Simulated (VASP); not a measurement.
Here is a VASP 6.6.1 calculation.

INCAR

```
PREC = Accurate ; ENCUT = 520
EDIFF = 1E-7 ; ISMEAR = 0
SIGMA = 0.1 ; LREAL = F
LASPH = T ; NELM = 150
ALGO = Fast ; ISIF = 2
LWAVE = F ; LCHARG = T
ISPIN = 2 ; MAGMOM = 0 0 0 0 0.49
LORBIT = 11 ; GGA = PE
LELF = T ; LVHAR = T
NBANDS = 30
```

File KPOINTS:

```
Automatic mesh
0
Gamma
  8 8 8
```

Contents of POSCAR:

```
SrCl3O
1.0
    4.6993726593      0.0000000000      0.0000000000
    0.0000000000      4.6993726593      0.0000000000
    0.0000000000      0.0000000000      4.6993726593
Sr Cl O
1 3 1
Direct
    0.0000000000      0.0000000000      0.0000000000
    0.5000000000      0.5000000000      0.0000000000
    0.0000000000      0.5000000000      0.5000000000
    0.5000000000      0.0000000000      0.5000000000
    0.5000000000      0.5000000000      0.5000000000
```

Potentials or basis: VASP PAW PBE potentials, release 64 (Sr_sv, Cl, O).

Command:

```bash
$ cat potpaw_PBE.64/Sr_sv/POTCAR potpaw_PBE.64/Cl/POTCAR potpaw_PBE.64/O/POTCAR > POTCAR
$ mpirun -np 1 vasp_std > vasp.out
```

Estimate the pressure.

-0.1 GPa.

What does it give for the site moments?

Sr -0.00; Cl +0.08; O +0.40 μB.

What does it give for the band gap on the k mesh?

None (metal or under the smearing width).

Run time: the PBE single point behind this (5 atoms in its input) needed 2.2 min of wall time on one MPI rank of Intel Xeon Platinum 8488C (Sapphire Rapids). The host was shared with other jobs, which can slow a run.
